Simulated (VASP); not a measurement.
Level of the run: TPSS meta-GGA, VASP's PBE PAW potentials (set 64) (plane waves; VASP). The counts asked for below are set by the cell, its symmetry, the k-mesh and the cutoff, not by the functional.

The input files of a VASP run:

### KPOINTS
```
Automatic mesh
0
Gamma
9 9 9
0 0 0
```

File POSCAR:
```
Ni3Si
1
    3.4335110177     0.0000000000     0.0000000000
    0.0000000000     3.4335110177     0.0000000000
    0.0000000000     0.0000000000     3.4335110177
Si Ni
1 3
Direct
  0.0000000000   0.0000000000   0.0000000000
  0.0000000000   0.5000000000   0.5000000000
  0.5000000000   0.0000000000   0.5000000000
  0.5000000000   0.5000000000   0.0000000000
```

INCAR:
```
SYSTEM = Ni3Si
PREC = Accurate
ENCUT = 520
EDIFF = 1E-7
NELM = 100
ALGO = Normal
LREAL = .FALSE.
LASPH = .TRUE.
ISMEAR = 1
SIGMA = 0.1
METAGGA = TPSS
LMIXTAU = .TRUE.
LMAXMIX = 4
LWAVE = .FALSE.
LCHARG = .FALSE.
ISIF = 2
```

POTCAR, in this order: Si Ni (PBE.64 set). Program: vasp_std.

Task: What will the output report for the number of irreducible k-points (NKPTS), largest plane-wave count, number of space-group operations, FFT grid (NGX, NGY, NGZ)?

Result: 
| Item | Result |
|---|---|
| number of irreducible k-points (NKPTS) | 35 |
| largest plane-wave count | 1101 |
| number of space-group operations | 48 |
| FFT grid (NGX, NGY, NGZ) | 28 × 28 × 28 |

The compound is Ni3Si in the L1_2 structure. This cell is one point of a volume scan, at 0.97 of the reference volume. The run is not spin-polarised, so no magnetic state was tried.
